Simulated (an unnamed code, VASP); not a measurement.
# Ta2NF2 in two plane-wave programs

Wanted: the spread between two codes on one cell, functional and k mesh. The cell is taken from a series of runs on this material, whose earlier steps may have relaxed, scaled, displaced or heated it; both programs get it as it stands.

Method: plane waves, with VASP 6.6.1 beside it; PBE, in the unnamed code.

## 1. The structure

The cell holds 5 atoms: 1 N, 2 Ta and 2 F. Its edges and angles: a = 3.302 Å, b = 3.302 Å, c = 33.200 Å, α = 90.0°, β = 90.0°, γ = 120.0°. Vacuum lies along c.

Coordinates:

```xyz
5
Lattice="3.3022 0.0000 0.0000 -1.6511 2.8598 0.0000 0.0000 0.0000 33.2000" Properties=species:S:1:pos:R:3
N     0.0000    0.0000   10.0000
Ta    0.0000    1.9065   10.9913
Ta    1.6511    0.9533    9.0087
F     1.6511    0.9533   12.3230
F     0.0000    1.9065    7.6770
```

## 2. VASP: zone-centre phonons, PBE

Second derivatives magnify differences that forces hide, and they need a tight electronic threshold.

Lines of VASP's logs that name or quote its potential files are left out.

INCAR

```
SYSTEM = Ta2NF2
PREC = Accurate
ENCUT = 600
EDIFF = 1E-08
NELM = 120
ISMEAR = 1
SIGMA = 0.2
LREAL = .FALSE.
ALGO = Normal
GGA = PE
NBANDS = 26
LASPH = .TRUE.
LORBIT = 11
LWAVE = .FALSE.
LCHARG = .FALSE.
ISIF = 2
IBRION = 8
GGA_COMPAT = .FALSE.
NELMDL = -8
KPAR = 2
```

POSCAR

```
Ta2NF2
1.0
    3.3022391433      0.0000000000      0.0000000000
   -1.6511195716      2.8598229874      0.0000000000
    0.0000000000      0.0000000000     33.2000000000
N Ta F
1 2 2
Direct
    0.0000000000      0.0000000000      0.3012048193
    0.3333333333      0.6666666667      0.3310625351
    0.6666666667      0.3333333333      0.2713471035
    0.6666666667      0.3333333333      0.3711747579
    0.3333333333      0.6666666667      0.2312348807
```

KPOINTS

```
Automatic mesh
0
Gamma
12 12 1
0 0 0
```

Potentials, in the order of the species: N, Ta_pv and F (PBE family, release 64).

Run with:

```
> mpirun -np 2 vasp_std
```

Numbers of over 12 decimals in the logs are rounded to 6 here.

Output:

```text
[banner, memory and clock lines left out]
running    2 mpi-ranks, on    1 nodes
 distrk:  each k-point on    1 cores,    2 groups
 distr:  one band on    1 cores,    1 groups

 POSCAR found type information on POSCAR N TaF
 POSCAR found :  3 types and       5 ions
 LDA part: xc-table for (Slater+PW92), standard interpolation
 POSCAR, INCAR and KPOINTS ok, starting setup
 FFT: planning ... GRIDC
 FFT: planning ... GRID_SOFT
 FFT: planning ... GRID
 WAVECAR not read
 entering main loop
       N       E                     dE             d eps       ncg     rms          rms(c)
DAV:   1     0.405835814962E+03    0.40584E+03   -0.20980E+04  1172   0.137E+03
DAV:   2     0.110653229678E+01   -0.40473E+03   -0.39683E+03  1314   0.327E+02
DAV:   3    -0.474487685685E+02   -0.48555E+02   -0.48088E+02  1238   0.114E+02
DAV:   4    -0.486077891938E+02   -0.11590E+01   -0.11477E+01  1284   0.190E+01
DAV:   5    -0.486344134653E+02   -0.26624E-01   -0.26405E-01  1320   0.256E+00
DAV:   6    -0.486351748708E+02   -0.76141E-03   -0.76064E-03  1312   0.441E-01
DAV:   7    -0.486352047152E+02   -0.29844E-04   -0.29834E-04  1336   0.800E-02
DAV:   8    -0.486352060691E+02   -0.13539E-05   -0.13537E-05  1296   0.174E-02    0.295E+01
DAV:   9    -0.434214953381E+02    0.52137E+01   -0.31434E+01  1306   0.341E+01    0.130E+01
DAV:  10    -0.432260618882E+02    0.19543E+00   -0.18125E+00  1174   0.894E+00    0.611E+00
DAV:  11    -0.431954864384E+02    0.30575E-01   -0.19772E-01  1250   0.291E+00    0.669E-01
DAV:  12    -0.431870101348E+02    0.84763E-02   -0.44789E-02  1350   0.122E+00    0.287E-01
DAV:  13    -0.431860167372E+02    0.99340E-03   -0.51709E-03  1220   0.506E-01    0.132E-01
DAV:  14    -0.431855649912E+02    0.45175E-03   -0.11538E-03  1294   0.208E-01    0.576E-02
[...]
DAV:  23    -0.431861576183E+02   -0.10683E-04   -0.49904E-07   956   0.183E-03    0.339E-04
DAV:  24    -0.431861601230E+02   -0.25047E-05   -0.10723E-07  1050   0.126E-03    0.194E-04
DAV:  25    -0.431861610490E+02   -0.92596E-06   -0.28976E-08   914   0.416E-04    0.103E-04
DAV:  26    -0.431861614519E+02   -0.40292E-06   -0.10486E-08   836   0.281E-04    0.429E-05
DAV:  27    -0.431861616056E+02   -0.15372E-06   -0.47785E-09   808   0.155E-04    0.254E-05
DAV:  28    -0.431861616282E+02   -0.22598E-07    0.27305E-11   748   0.612E-05    0.144E-05
DAV:  29    -0.431861616480E+02   -0.19830E-07    0.18019E-11   670   0.650E-05    0.759E-06
DAV:  30    -0.431861616514E+02   -0.33206E-08    0.34159E-10   660   0.241E-05
   1 F= -.43186162E+02 E0= -.43187380E+02  d E =0.365483E-02
 Linear response reoptimize wavefunctions to high precision
DAV:   1    -0.431861616532E+02   -0.18554E-08    0.38810E-10   702   0.163E-05
DAV:   2    -0.431861616532E+02    0.69122E-10    0.40129E-10   558   0.563E-06
 Linear response DOF=           6
 Linear response progress:
  Degree of freedom:   1/  6
       N       E                     dE             d eps       ncg     rms          rms(c)
RMM:   1    -0.235934883170E+00   -0.23593E+00    0.18237E-01  4929   0.239E+00
RMM:   2    -0.231574936626E+00    0.43599E-02   -0.21261E-02  3816   0.518E-01    0.278E-01
RMM:   3    -0.232726579428E+00   -0.11516E-02   -0.34224E-03  3900   0.202E-01    0.152E-01
RMM:   4    -0.234219559982E+00   -0.14930E-02   -0.82672E-04  3780   0.126E-01    0.288E-02
RMM:   5    -0.234269356954E+00   -0.49797E-04   -0.10748E-04  4147   0.380E-02    0.995E-03
RMM:   6    -0.234220968148E+00    0.48389E-04   -0.11473E-05  4193   0.123E-02    0.605E-03
RMM:   7    -0.234211729828E+00    0.92383E-05   -0.21437E-06  4213   0.388E-03    0.382E-03
RMM:   8    -0.234215962659E+00   -0.42328E-05   -0.13033E-06  4117   0.213E-03    0.350E-04
RMM:   9    -0.234214537336E+00    0.14253E-05   -0.48829E-07  4242   0.637E-04    0.234E-04
RMM:  10    -0.234216362588E+00   -0.18253E-05   -0.23731E-07  4344   0.326E-04    0.531E-05
RMM:  11    -0.234215814899E+00    0.54769E-06    0.41103E-08  4134   0.158E-04    0.147E-05
RMM:  12    -0.234215874562E+00   -0.59664E-07   -0.21129E-08  4353   0.106E-04    0.846E-06
RMM:  13    -0.234215893739E+00   -0.19177E-07    0.70442E-08  4392   0.893E-05    0.140E-06
[...]
first order change of Fermi-energy   0.19503E-03
 force on displaced ion       1 direction 3 :   0.000   0.000  -8.828
 Linear response progress:
  Degree of freedom:   3/  6
       N       E                     dE             d eps       ncg     rms          rms(c)
RMM:   1    -0.133703482031E+00   -0.13370E+00    0.12653E+01  4036   0.209E+01
RMM:   2    -0.167122196058E+00   -0.33419E-01   -0.47147E-02  6114   0.136E+00    0.189E-01
RMM:   3    -0.167244342498E+00   -0.12215E-03   -0.94181E-03  6796   0.351E-01    0.109E-01
RMM:   4    -0.167239963940E+00    0.43786E-05   -0.96798E-04  7710   0.130E-01    0.310E-02
RMM:   5    -0.167259893021E+00   -0.19929E-04   -0.74477E-05  7867   0.354E-02    0.996E-03
RMM:   6    -0.167258866195E+00    0.10268E-05   -0.33451E-05  7769   0.158E-02    0.108E-02
RMM:   7    -0.167252804406E+00    0.60618E-05   -0.17395E-05  7543   0.100E-02    0.223E-03
RMM:   8    -0.167251859866E+00    0.94454E-06   -0.15785E-05  8016   0.416E-03    0.903E-04
RMM:   9    -0.167254062754E+00   -0.22029E-05   -0.78456E-06  7654   0.180E-03    0.257E-04
[...]
RMM:  20    -0.167256775505E+00    0.14731E-07   -0.66726E-08  7735   0.179E-04    0.116E-05
RMM:  21    -0.167256777049E+00   -0.15446E-08   -0.88581E-08  6515   0.174E-04    0.133E-05
 first order change of Fermi-energy   0.19225E-03
 force on displaced ion       2 direction 1 : -12.008  -0.003   0.000
 Linear response progress:
  Degree of freedom:   4/  6
       N       E                     dE             d eps       ncg     rms          rms(c)
RMM:   1    -0.205985087045E+00   -0.20599E+00    0.13688E+01  1053   0.215E+01
RMM:   2    -0.242943627031E+00   -0.36959E-01   -0.50241E-02  1567   0.140E+00    0.335E-01
RMM:   3    -0.242243267094E+00    0.70036E-03   -0.10087E-02  1745   0.392E-01    0.210E-01
RMM:   4    -0.242009222589E+00    0.23404E-03   -0.19103E-03  1812   0.216E-01    0.947E-02
RMM:   5    -0.242109971148E+00   -0.10075E-03   -0.10575E-03  1816   0.122E-01    0.841E-02
RMM:   6    -0.241877798293E+00    0.23217E-03   -0.14881E-04  1768   0.702E-02    0.176E-02
RMM:   7    -0.241918358707E+00   -0.40560E-04   -0.62933E-05  1925   0.292E-02    0.881E-03
RMM:   8    -0.241918211482E+00    0.14722E-06   -0.20746E-05  1745   0.141E-02    0.362E-03
RMM:   9    -0.241911670943E+00    0.65405E-05   -0.17425E-05  1871   0.472E-03    0.160E-03
RMM:  10    -0.241895165039E+00    0.16506E-04   -0.15520E-05  1769   0.414E-03    0.101E-03
RMM:  11    -0.241885127471E+00    0.10038E-04   -0.11401E-05  1771   0.238E-03    0.549E-04
RMM:  12    -0.241866166582E+00    0.18961E-04   -0.20611E-05  1785   0.312E-03    0.401E-04
RMM:  13    -0.241859266237E+00    0.69003E-05   -0.76528E-06  1844   0.127E-03    0.204E-04
RMM:  14    -0.241854499266E+00    0.47670E-05   -0.59138E-06  1790   0.831E-04    0.104E-04
[...]
RMM:  26    -0.241851098833E+00    0.62673E-07   -0.18792E-06  1862   0.190E-04    0.347E-07
RMM:  27    -0.241851165222E+00   -0.66388E-07   -0.25320E-06  1792   0.190E-04    0.644E-07
RMM:  28    -0.241851117511E+00    0.47711E-07   -0.20112E-06  1598   0.189E-04    0.412E-07
RMM:  29    -0.241851153357E+00   -0.35846E-07   -0.23576E-06  1549   0.189E-04    0.549E-07
RMM:  30    -0.241851122691E+00    0.30666E-07   -0.20686E-06  1749   0.189E-04    0.479E-07
RMM:  31    -0.241851149446E+00   -0.26755E-07   -0.23654E-06  1397   0.189E-04    0.462E-07
RMM:  32    -0.241851128294E+00    0.21152E-07   -0.21530E-06  1374   0.189E-04    0.442E-07
RMM:  33    -0.241851142270E+00   -0.13975E-07   -0.22933E-06  1376   0.189E-04    0.462E-07
 first order change of Fermi-energy   0.54002E+01
 force on displaced ion       2 direction 3 :   0.000   0.000 -27.442
 Linear response progress:
  Degree of freedom:   5/  6
       N       E                     dE             d eps       ncg     rms          rms(c)
RMM:   1    -0.529615517056E+00   -0.52962E+00    0.69816E-01  7309   0.385E+00
RMM:   2    -0.525413369524E+00    0.42021E-02   -0.12236E-02  6291   0.670E-01    0.115E-01
RMM:   3    -0.526643468990E+00   -0.12301E-02   -0.18286E-03  6674   0.183E-01    0.664E-02
RMM:   4    -0.528030120333E+00   -0.13867E-02   -0.32221E-04  6660   0.901E-02    0.149E-02
RMM:   5    -0.528206605510E+00   -0.17649E-03   -0.52088E-05  7608   0.268E-02    0.546E-03
RMM:   6    -0.528174774746E+00    0.31831E-04   -0.54237E-06  7002   0.893E-03    0.328E-03
RMM:   7    -0.528168104978E+00    0.66698E-05   -0.12309E-06  7468   0.412E-03    0.226E-03
RMM:   8    -0.528163106109E+00    0.49989E-05   -0.27277E-08  7339   0.116E-03    0.139E-03
RMM:   9    -0.528166897802E+00   -0.37917E-05    0.22526E-08  6416   0.111E-03    0.250E-04
RMM:  10    -0.528166221792E+00    0.67601E-06   -0.10728E-07  7161   0.323E-04    0.874E-05
RMM:  11    -0.528166441025E+00   -0.21923E-06   -0.49043E-08  7431   0.186E-04    0.142E-05
RMM:  12    -0.528166614818E+00   -0.17379E-06   -0.24138E-08  7312   0.122E-04    0.111E-05
RMM:  13    -0.528166632997E+00   -0.18179E-07   -0.64788E-09  7715   0.104E-04    0.270E-06
RMM:  14    -0.528166628755E+00    0.42417E-08   -0.11314E-08  7677   0.972E-05    0.611E-07
 first order change of Fermi-energy   0.13586E-04
 force on displaced ion       4 direction 1 :  -2.278   0.000   0.001
 Linear response progress:
  Degree of freedom:   6/  6
       N       E                     dE             d eps       ncg     rms          rms(c)
RMM:   1    -0.574975522438E+00   -0.57498E+00    0.67038E-01  1857   0.387E+00
RMM:   2    -0.567045744426E+00    0.79298E-02   -0.15839E-02  1581   0.779E-01    0.167E-01
RMM:   3    -0.567879713631E+00   -0.83397E-03   -0.22669E-03  1713   0.203E-01    0.101E-01
RMM:   4    -0.568730911804E+00   -0.85120E-03   -0.15336E-03  1801   0.156E-01    0.127E-01
RMM:   5    -0.568762071847E+00   -0.31160E-04   -0.52472E-04  1711   0.875E-02    0.228E-02
RMM:   6    -0.568802208307E+00   -0.40136E-04   -0.80642E-05  1859   0.336E-02    0.101E-02
RMM:   7    -0.568633233578E+00    0.16897E-03   -0.48992E-06  1693   0.143E-02    0.333E-03
RMM:   8    -0.568588086260E+00    0.45147E-04    0.32521E-06  1927   0.596E-03    0.175E-03
RMM:   9    -0.568549419748E+00    0.38667E-04   -0.21256E-07  1676   0.354E-03    0.884E-04
RMM:  10    -0.568528197059E+00    0.21223E-04   -0.55942E-07  1751   0.283E-03    0.559E-04
RMM:  11    -0.568509058534E+00    0.19139E-04   -0.48303E-07  1727   0.218E-03    0.305E-04
RMM:  12    -0.568501999661E+00    0.70589E-05    0.97184E-07  1845   0.107E-03    0.190E-04
RMM:  13    -0.568497053421E+00    0.49462E-05    0.13679E-06  1765   0.824E-04    0.104E-04
RMM:  14    -0.568495632568E+00    0.14209E-05    0.18182E-06  1753   0.428E-04    0.690E-05
[...]
RMM:  19    -0.568493893881E+00    0.39401E-07    0.17617E-06  1920   0.135E-04    0.395E-06
RMM:  20    -0.568493859664E+00    0.34217E-07    0.17706E-06  1920   0.104E-04    0.162E-06
RMM:  21    -0.568493849222E+00    0.10442E-07    0.19482E-06  1807   0.100E-04    0.933E-07
RMM:  22    -0.568493836021E+00    0.13200E-07    0.17654E-06  1803   0.914E-05    0.592E-07
RMM:  23    -0.568493830710E+00    0.53111E-08    0.18310E-06  1758   0.860E-05    0.344E-07
RMM:  24    -0.568493832811E+00   -0.21008E-08    0.17212E-06  1726   0.819E-05    0.176E-07
RMM:  25    -0.568493831841E+00    0.96996E-09    0.16975E-06  1699   0.815E-05    0.126E-07
RMM:  26    -0.568493831242E+00    0.59948E-09    0.16958E-06  1597   0.808E-05    0.837E-08
 first order change of Fermi-energy  -0.26695E+01
 force on displaced ion       4 direction 3 :   0.000   0.000  -8.341
 Linear response finished
```

Hardware: 2 MPI ranks of Intel Xeon Platinum 8259CL at 2.50GHz (Skylake/Cascade Lake), shared host.

(Continued in part 2 of 2.)

[Lines on the potential files, build, host, timing and source positions are cut from VASP's logs without a mark.]

[Logs are printed without paths, hosts, clocks, repeated set-up lines and the standing remarks that a program may print on its own settings, such as how far it seeks lower states.]

[Hosts, paths, dates, database ids (printed as entryN), source tags and the programs' standing remarks are cut or masked in the printed files.]

[VASP runs that did not converge can be left out without a line of their own.]
